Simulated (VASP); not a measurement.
OSZICAR of a VASP run on Ge₃₂H₁₁Si:

File OSZICAR:
```
       N       E                     dE             d eps       ncg     rms          rms(c)
DAV:   1    -0.180224154482E+03   -0.18022E+03   -0.12671E-04  4144   0.252E-02    0.985E-03
DAV:   2    -0.180224148962E+03    0.55195E-05   -0.30429E-05  4480   0.170E-02    0.546E-03
DAV:   3    -0.180224147518E+03    0.14449E-05   -0.56710E-06  4384   0.724E-03    0.330E-03
DAV:   4    -0.180224146923E+03    0.59467E-06   -0.28834E-06  3728   0.472E-03
   1 F= -.18022415E+03 E0= -.18021956E+03  d E =-.916982E-02  mag=     1.0000
```

Problem. Which electronic solver shows in the log?

Solution. It is blocked Davidson (ALGO = Normal, or the opening steps of other solvers). The INCAR had ALGO = Normal.

Problem. How was spin treated?

Solution. Collinear spin (ISPIN = 2): the summary line carries one mag value, 1.00 μB in the cell.

Problem. Can the final energy be trusted as converged?

Solution. Yes, for this fixed geometry: the last energy change is below EDIFF. The settings were EDIFF = 1E-6, NELM = 100 (PBE GGA, plane waves, VASP's PBE PAW potentials (set 64)). It is a single-point run started from an earlier WAVECAR, hence the few steps. The atoms are not relaxed: forces of up to 0.90 eV/Å remain, so this is not the energy of the relaxed surface.

The cell is a thin Ge(100) slab (diamond structure) with vacuum, with one SiH₃ group on its top face and hydrogen on its bottom face. The total moment is imposed (NUPDOWN), so this need not be the lowest spin state.
